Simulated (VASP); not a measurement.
# LaB6 with PBEsol: from relaxation to properties, part 2 of 6

Wanted: the relaxed cell of LaB6 and its properties. The start is a cell from a database of measured crystal structures.

VASP 6.6.1; PBEsol; plane waves and PAW (La, B).

Still holding for the runs below: This run has no spin polarisation. Its electron count is odd, so without a moment it is a metal by construction.

So far. Step 2 (Full relaxation (PBEsol)): It ends with a largest force of 0.008 eV/Å and a pressure of 0.04 GPa. The volume lies -1.8 % from that of the database's start, which holds the thermal and zero-point expansion of its experiment.

### Step 3. Second relaxation

The basis stayed that of the start cell while the cell moved. A rerun from the cell reached resets it; the error of the finite cutoff stays.

INCAR

```
SYSTEM = LaB6
PREC = Accurate
ENCUT = 420
EDIFF = 1E-06
NELM = 100
ISMEAR = 0
SIGMA = 0.05
LREAL = .FALSE.
ALGO = Normal
GGA = PS
NBANDS = 21
LASPH = .TRUE.
LORBIT = 11
LWAVE = .FALSE.
LCHARG = .FALSE.
KPAR = 4
IBRION = 2
NSW = 60
ISIF = 3
EDIFFG = -0.01
```

POSCAR

```
LaB6
1.0
    4.1314279221      0.0000000000      0.0000000000
    0.0000000000      4.1314279221      0.0000000000
    0.0000000000      0.0000000000      4.1314279221
La B
1 6
Direct
    0.0000000000      0.0000000000      0.0000000000
    0.1994808000      0.5000000000      0.5000000000
    0.5000000000      0.1994808000      0.5000000000
    0.8005192000      0.5000000000      0.5000000000
    0.5000000000      0.8005192000      0.5000000000
    0.5000000000      0.5000000000      0.1994808000
    0.5000000000      0.5000000000      0.8005192000
```

KPOINTS

```
Automatic mesh
0
Gamma
7 7 7
0 0 0
```

PAW data sets: La and B (PBE family, release 64).

Run with:

```sh
mpirun -np 4 vasp_std
```

Log:

```text
[banner, memory and clock lines left out]
running    4 mpi-ranks, on    1 nodes
 distrk:  each k-point on    1 cores,    4 groups
 distr:  one band on    1 cores,    1 groups

 POSCAR found type information on POSCAR LaB
 POSCAR found :  2 types and       7 ions
 [... a notice as in an earlier step ...]

 LDA part: xc-table for (Slater+PW92), standard interpolation
 POSCAR, INCAR and KPOINTS ok, starting setup
 FFT: planning ... GRIDC
 FFT: planning ... GRID_SOFT
 FFT: planning ... GRID
 WAVECAR not read
 entering main loop
       N       E                     dE             d eps       ncg     rms          rms(c)
DAV:   1     0.194275510890E+03    0.19428E+03   -0.98077E+03   888   0.148E+03
DAV:   2    -0.280500665798E+02   -0.22233E+03   -0.20336E+03  1085   0.278E+02
DAV:   3    -0.548537411505E+02   -0.26804E+02   -0.24582E+02  1254   0.134E+02
DAV:   4    -0.558223630550E+02   -0.96862E+00   -0.96480E+00  1560   0.211E+01
DAV:   5    -0.558542138638E+02   -0.31851E-01   -0.31831E-01  1281   0.315E+00    0.912E+00
DAV:   6    -0.518166288907E+02    0.40376E+01   -0.10055E+01  1292   0.175E+01    0.464E+00
DAV:   7    -0.515461563747E+02    0.27047E+00   -0.45180E+00  1443   0.108E+01    0.189E+00
DAV:   8    -0.516564713269E+02   -0.11031E+00   -0.22120E+00  1446   0.137E+01    0.145E+00
DAV:   9    -0.515219845769E+02    0.13449E+00   -0.34749E-01  1420   0.453E+00    0.680E-01
DAV:  10    -0.515026002610E+02    0.19384E-01   -0.19265E-01  1443   0.343E+00    0.133E-01
DAV:  11    -0.515037993140E+02   -0.11991E-02   -0.96628E-03  1388   0.591E-01    0.121E-01
DAV:  12    -0.515033393597E+02    0.45995E-03   -0.11585E-03  1467   0.310E-01    0.595E-02
DAV:  13    -0.515031297283E+02    0.20963E-03   -0.10192E-03  1443   0.235E-01    0.111E-02
DAV:  14    -0.515031337050E+02   -0.39767E-05   -0.47145E-05  1280   0.432E-02    0.571E-03
DAV:  15    -0.515031334365E+02    0.26859E-06   -0.24015E-05  1571   0.395E-02    0.439E-03
DAV:  16    -0.515031334423E+02   -0.58380E-08   -0.16495E-06  1227   0.110E-02
   1 F= -.51503133E+02 E0= -.51500671E+02  d E =-.515031E+02
 curvature:   0.00 expect dE= 0.000E+00 dE for cont linesearch  0.000E+00
 trial: gam= 0.00000 g(F)=  0.162E-04 g(S)=  0.192E-05 ort = 0.000E+00 (trialstep = 0.100E+01)
 search vector abs. value=  0.181E-04
 reached required accuracy - stopping structural energy minimisation
```

It took 12 s on 4 MPI ranks of Intel Xeon Platinum 8259CL at 2.50GHz (Skylake/Cascade Lake), shared host; peak memory 0.65 GiB; 46 s of CPU time.

Parts of OUTCAR (step 3):

```text
  LATTYP: Found a simple cubic cell.
 ALAT       =     4.1314279221

The static configuration has the point symmetry O_h .

 Found     20 irreducible k-points:

   ENCUT  =  420.0 eV  30.87 Ry    5.56 a.u.   6.90  6.90  6.90*2*pi/ulx,y,z

   NELECT =      29.0000    total number of electrons

 E-fermi :   8.6554

 k-point     1 :       0.0000    0.0000    0.0000
  band No.  band energies     occupation
    ...
     10       1.6669      2.00000
     11       1.6669      2.00000
     12       6.7643      2.00000
     13       6.7643      2.00000
     14       6.7643      2.00000
     15       8.8583      0.00000
     16       8.8583      0.00000
     17       8.8583      0.00000
     18      10.1468      0.00000
     19      10.1468      0.00000
    ...

 k-point     2 :       0.1429    0.0000    0.0000
  band No.  band energies     occupation
    ...
     11       2.7626      2.00000
     12       6.2424      2.00000
     13       6.2424      2.00000
     14       6.8314      2.00000
     15       7.9823      2.00000
     16       9.4599      0.00000
     17       9.4599      0.00000
     18      10.2319      0.00000
     19      10.6180      0.00000
     20      10.6446      0.00000
    ...

  Total        0.0096463      0.0096463      0.0096463     -0.0000000     -0.0000000      0.0000000
  in kB        0.2191649      0.2191649      0.2191649     -0.0000000     -0.0000000      0.0000000
  external PRESSURE =       0.2191649 kB  Pullay stress =       0.0000000 kB

  energy-cutoff  :      420.00
  volume of cell :       70.52
      direct lattice vectors                 reciprocal lattice vectors
     4.131427922  0.000000000  0.000000000     0.242047064  0.000000000  0.000000000
     0.000000000  4.131427922  0.000000000     0.000000000  0.242047064  0.000000000
     0.000000000  0.000000000  4.131427922     0.000000000  0.000000000  0.242047064

 POSITION                                       TOTAL-FORCE (eV/Angst)
 -----------------------------------------------------------------------------------
      0.00000      0.00000      0.00000        -0.000000      0.000000      0.000000
      0.82414      2.06571      2.06571        -0.007483      0.000000      0.000000
      2.06571      0.82414      2.06571        -0.000000     -0.007483      0.000000
      3.30729      2.06571      2.06571         0.007483      0.000000      0.000000
      2.06571      3.30729      2.06571        -0.000000      0.007483      0.000000
      2.06571      2.06571      0.82414        -0.000000      0.000000     -0.007483
      2.06571      2.06571      3.30729        -0.000000      0.000000      0.007483
 -----------------------------------------------------------------------------------
    total drift:                                0.000000      0.000000     -0.000000

  FREE ENERGIE OF THE ION-ELECTRON SYSTEM (eV)
  ---------------------------------------------------
  free  energy   TOTEN  =       -51.5031334423 eV

  energy  without entropy=      -51.4982088416  energy(sigma->0) =      -51.50067114

 total charge
# of ion       s       p       d       f       tot
--------------------------------------------------
    1        2.007   5.641   0.649   0.230   8.527
    2        0.697   1.373   0.000   0.000   2.070
    3        0.697   1.373   0.000   0.000   2.070
    4        0.697   1.373   0.000   0.000   2.070
    5        0.697   1.373   0.000   0.000   2.070
    6        0.697   1.373   0.000   0.000   2.070
    7        0.697   1.373   0.000   0.000   2.070
--------------------------------------------------
tot          6.186  13.880   0.649   0.230  20.945

[... 6 parts as in an earlier step ...]

[... 5 further parts left out ...]
```

CONTCAR:

```
LaB6
   1.00000000000000
     4.1314279221000003    0.0000000000000000    0.0000000000000000
     0.0000000000000000    4.1314279221000003    0.0000000000000000
     0.0000000000000000    0.0000000000000000    4.1314279221000003
  La              B
     1     6
Direct
     0.0000000000000000    0.0000000000000000    0.0000000000000000
     0.1994808000000035    0.5000000000000000    0.5000000000000000
     0.5000000000000000    0.1994808000000035    0.5000000000000000
     0.8005191999999965    0.5000000000000000    0.5000000000000000
     0.5000000000000000    0.8005191999999965    0.5000000000000000
     0.5000000000000000    0.5000000000000000    0.1994808000000035
     0.5000000000000000    0.5000000000000000    0.8005191999999965
```

Little changed from the start: no atom moved by 0.005 Å and no cell edge by 0.1 %.

This step gave:

| Item | Value |
| --- | --- |
| free energy (TOTEN) | -51.5031 eV |
| energy at zero smearing | -51.5007 eV |
| pressure | 0.02192 GPa |
| SCF cycles over all ionic steps | 16 |

It ends with a largest force of 0.007 eV/Å and a pressure of 0.02 GPa. The volume moved by under 0.01 %: the run met its threshold at the first step.

### Step 4. Single point with fields (PBEsol)

A single point on the relaxed cell gives a clean self-consistent state, with density, ELF and potential written out.

INCAR, as its differences from that of step 3:

```diff
@@ -14,7 +14,5 @@
 LWAVE = .FALSE.
-LCHARG = .FALSE.
-KPAR = 4
-IBRION = 2
-NSW = 60
-ISIF = 3
-EDIFFG = -0.01
+LCHARG = .TRUE.
+ISIF = 2
+LELF = .TRUE.
+LVHAR = .TRUE.
```

POSCAR is that of step 3.

KPOINTS is that of step 3.

Run with:

```sh
mpirun -np 4 vasp_std
```

Log:

```text
[banner, memory and clock lines left out]
running    4 mpi-ranks, on    1 nodes
 distrk:  each k-point on    4 cores,    1 groups
 distr:  one band on    1 cores,    4 groups

 POSCAR found type information on POSCAR LaB
 POSCAR found :  2 types and       7 ions
 [... a notice as in an earlier step ...]

 LDA part: xc-table for (Slater+PW92), standard interpolation
|                                                                             |
|           W    W    AA    RRRRR   N    N  II  N    N   GGGG   !!!           |
|           W    W   A  A   R    R  NN   N  II  NN   N  G    G  !!!           |
|           W    W  A    A  R    R  N N  N  II  N N  N  G       !!!           |
|           W WW W  AAAAAA  RRRRR   N  N N  II  N  N N  G  GGG   !            |
|           WW  WW  A    A  R   R   N   NN  II  N   NN  G    G                |
|           W    W  A    A  R    R  N    N  II  N    N   GGGG   !!!           |
|                                                                             |
|     The number of bands has been changed from the values supplied in        |
|     The orbitals not found in the WAVECAR file will be initialized with     |
|     random numbers, which is usually adequate. For correlated               |
|     calculations, however, you should redo the groundstate calculation.     |
|     I found NBANDS = 21. Now, NBANDS = 24.                                  |
|                                                                             |

 POSCAR, INCAR and KPOINTS ok, starting setup
 FFT: planning ... GRIDC
 FFT: planning ... GRID_SOFT
 FFT: planning ... GRID
 WAVECAR not read
 entering main loop
       N       E                     dE             d eps       ncg     rms          rms(c)
DAV:   1     0.182160965681E+03    0.18216E+03   -0.96318E+03  1000   0.129E+03
DAV:   2    -0.316381496149E+02   -0.21380E+03   -0.18279E+03  1152   0.253E+02
DAV:   3    -0.548923677804E+02   -0.23254E+02   -0.22763E+02  1360   0.103E+02
DAV:   4    -0.558297950198E+02   -0.93743E+00   -0.93489E+00  1752   0.175E+01
DAV:   5    -0.558552705633E+02   -0.25476E-01   -0.25462E-01  1456   0.240E+00    0.912E+00
DAV:   6    -0.518180957156E+02    0.40372E+01   -0.89276E+00  1592   0.153E+01    0.462E+00
DAV:   7    -0.515391169899E+02    0.27898E+00   -0.39602E+00  1504   0.883E+00    0.196E+00
DAV:   8    -0.516937610593E+02   -0.15464E+00   -0.18726E+00  1696   0.128E+01    0.155E+00
DAV:   9    -0.515334361676E+02    0.16032E+00   -0.29620E-01  1648   0.403E+00    0.788E-01
DAV:  10    -0.515021129895E+02    0.31323E-01   -0.22338E-01  1696   0.352E+00    0.167E-01
DAV:  11    -0.515041038805E+02   -0.19909E-02   -0.15878E-02  1328   0.691E-01    0.144E-01
DAV:  12    -0.515037446173E+02    0.35926E-03   -0.90428E-04  1736   0.235E-01    0.955E-02
DAV:  13    -0.515031365973E+02    0.60802E-03   -0.36840E-03  1680   0.491E-01    0.177E-02
DAV:  14    -0.515031325045E+02    0.40928E-05   -0.24890E-04  1600   0.144E-01    0.608E-03
DAV:  15    -0.515031329245E+02   -0.41991E-06   -0.90213E-06  1616   0.273E-02
   1 F= -.51503133E+02 E0= -.51500671E+02  d E =-.492468E-02
```

Wall time 13 s (4 MPI ranks); peak memory 0.48 GiB.

From OUTCAR (step 4):

```text
The static configuration has the point symmetry O_h .

 Found     20 irreducible k-points:

   k-points           NKPTS =     20   k-points in BZ     NKDIM =     20   number of bands    NBANDS=     24

   NELECT =      29.0000    total number of electrons

 E-fermi :   8.6554

 k-point     3 :       0.2857    0.0000    0.0000
  band No.  band energies     occupation
    ...
     11       4.2195      2.00000
     12       5.5641      2.00000
     13       5.5641      2.00000
     14       6.8587      2.00000
     15       6.9954      2.00000
     16      10.1036      0.00000
     17      10.1036      0.00000
     18      10.2978      0.00000
     19      10.7253      0.00000
     20      10.8430      0.00000
    ...

 k-point     4 :       0.4286    0.0000    0.0000
  band No.  band energies     occupation
    ...
     11       5.2082      2.00000
     12       5.2082      2.00000
     13       5.2864      2.00000
     14       6.1591      2.00000
     15       7.1436      2.00000
     16      10.2368      0.00000
     17      10.2368      0.00000
     18      10.2396      0.00000
     19      10.7543      0.00000
     20      10.7543      0.00000
    ...

  Total        0.0096418      0.0096418      0.0096418      0.0000000      0.0000000      0.0000000
  in kB        0.2190629      0.2190629      0.2190629      0.0000000      0.0000000      0.0000000
  external PRESSURE =       0.2190629 kB  Pullay stress =       0.0000000 kB

 POSITION                                       TOTAL-FORCE (eV/Angst)
 -----------------------------------------------------------------------------------
      0.00000      0.00000      0.00000         0.000000      0.000000      0.000000
      0.82414      2.06571      2.06571        -0.007297     -0.000000      0.000000
      2.06571      0.82414      2.06571         0.000000     -0.007297      0.000000
      3.30729      2.06571      2.06571         0.007297      0.000000     -0.000000
      2.06571      3.30729      2.06571        -0.000000      0.007297     -0.000000
      2.06571      2.06571      0.82414        -0.000000     -0.000000     -0.007297
      2.06571      2.06571      3.30729         0.000000      0.000000      0.007297
 -----------------------------------------------------------------------------------
    total drift:                                0.000000      0.000000     -0.000000

  FREE ENERGIE OF THE ION-ELECTRON SYSTEM (eV)
  ---------------------------------------------------
  free  energy   TOTEN  =       -51.5031329245 eV

  energy  without entropy=      -51.4982082404  energy(sigma->0) =      -51.50067058

[... 10 parts as in an earlier step ...]

[... 3 further parts left out ...]
```

Numbers from this step:

| Quantity | Value |
| --- | --- |
| SCF cycles | 15 |
| bands | 24 |
| pressure | 0.02191 GPa |

Valence electrons inside each PAW sphere by angular momentum. Sphere charges, by row:

```csv
atom,s (e),p (e),d (e),f (e),tot (e)
La1,2.007,5.641,0.649,0.23,8.527
B2,0.697,1.373,0,0,2.07
B3,0.697,1.373,0,0,2.07
B4,0.697,1.373,0,0,2.07
B5,0.697,1.373,0,0,2.07
B6,0.697,1.373,0,0,2.07
B7,0.697,1.373,0,0,2.07
```

ELF in the ac plane at fractional y = 0.500, with atoms of B within 0.2 Å of it. It is the smooth field of the valence electrons, not physical close to the nuclei.

Ten even steps from '_' (0.02) to '@' (0.94), each cell a mean:
```
____..--**%%%%%%%%##++--..__
....::==++++----==++++--::..
----==++**==____::++**++----
++++++##%%**::..==####**++++
%%##++**%%##++==**%%##++++##
@@##::::++**==--++**==::==%%
@@%%____::==::::--==..__--%%
@@##..__==++--::==++::__--%%
%%##==++####++==**##**==++%%
##**++##%%##==::++%%%%**++**
----==**##++____::**##++==--
..::--==++==..__::++++==::..
__..::--**####%%####++--..__
____..--##%%@@@@@@%%++--..__
```
Columns run along a (4.1 Å), rows up along c (4.1 Å). Atoms in or near the plane, at fractional coordinates: B at (0.20, 0.50), B at (0.80, 0.50), B at (0.50, 0.20), B at (0.50, 0.80).

Valence density in the ac plane at fractional y = 0.500, with atoms of B within 0.2 Å of it. It is the smooth field of the valence electrons, not physical close to the nuclei.

Values in units of 1e-1 e/Å³, 14 rows by 14 columns, each cell a mean:
```
0.7 0.8 1.1 1.7 3.3 5.6 8.9 9.8 7.7 5.0 2.5 1.5 0.9 0.7
0.9 1.0 1.3 2.0 3.7 5.8 7.5 7.6 7.1 5.3 2.9 1.8 1.1 0.9
1.4 1.6 2.1 2.9 4.8 6.4 5.6 4.5 6.4 6.1 3.9 2.7 1.8 1.5
2.4 2.6 3.2 4.2 6.0 7.5 7.4 6.8 7.8 7.2 5.2 3.9 2.9 2.5
4.8 5.0 5.5 6.3 7.6 7.9 7.8 7.6 7.9 7.9 7.2 6.1 5.3 5.0
7.6 7.7 6.6 6.7 8.2 7.6 6.4 6.0 6.8 7.9 7.8 6.4 7.1 7.7
9.9 9.6 5.8 4.8 7.8 7.2 5.4 5.0 6.0 7.6 6.8 4.5 7.6 9.8
8.9 8.8 6.4 5.9 8.1 7.4 5.8 5.4 6.4 7.8 7.4 5.6 7.5 8.9
5.5 5.7 6.0 6.7 7.8 7.9 7.4 7.2 7.6 7.9 7.5 6.4 5.8 5.6
3.2 3.4 4.1 5.0 6.6 7.8 8.1 7.8 8.2 7.6 6.0 4.8 3.7 3.3
1.6 1.7 2.3 3.2 5.0 6.7 5.9 4.8 6.7 6.3 4.2 2.9 2.0 1.7
1.0 1.1 1.6 2.3 4.1 6.0 6.4 5.8 6.6 5.5 3.2 2.1 1.3 1.1
0.7 0.8 1.1 1.7 3.4 5.7 8.8 9.6 7.7 5.0 2.6 1.6 1.0 0.8
0.7 0.7 1.0 1.6 3.2 5.5 8.9 9.9 7.6 4.8 2.4 1.4 0.9 0.7
```
Columns run along a (4.1 Å), rows up along c (4.1 Å). Atoms in or near the plane, at fractional coordinates: B at (0.20, 0.50), B at (0.80, 0.50), B at (0.50, 0.20), B at (0.50, 0.80).

Electrostatic potential energy in the ac plane at fractional y = 0.500, with atoms of B within 0.2 Å of it. With pseudopotentials it is smooth inside the atoms' cores, unlike the true potential.

Ten even steps from '0' (-29 eV) to '9' (2 eV), each cell a mean:
```
99998621379999
99998213049999
99997059128999
99887213048899
87325621464247
72010577640103
50790377713931
60340477721512
85103643562026
98777300057788
99997049128999
99997137038999
99998500279999
99999865789999
```
Columns run along a (4.1 Å; values clipped at the 3rd and 97th percentile), rows up along c (4.1 Å). Atoms in or near the plane, at fractional coordinates: B at (0.20, 0.50), B at (0.80, 0.50), B at (0.50, 0.20), B at (0.50, 0.80).

In this run the pressure is 0.02 GPa, small enough to go on.

(Continued in part 3 of 6.)

[Lines on the potential files, build, host, timing and source positions are cut from VASP's logs without a mark.]

[Logs are printed without paths, hosts, clocks, repeated set-up lines and the standing remarks that a program may print on its own settings, such as how far it seeks lower states.]

[Hosts, paths, dates, database ids (printed as entryN), source tags and the programs' standing remarks are cut or masked in the printed files.]

[A measured line is paired with the nearest computed mode of its activity, which favours agreement.]

[In band tables of VASP the shares of atoms and orbitals are scaled to a sum of 1 inside the atoms' spheres.]
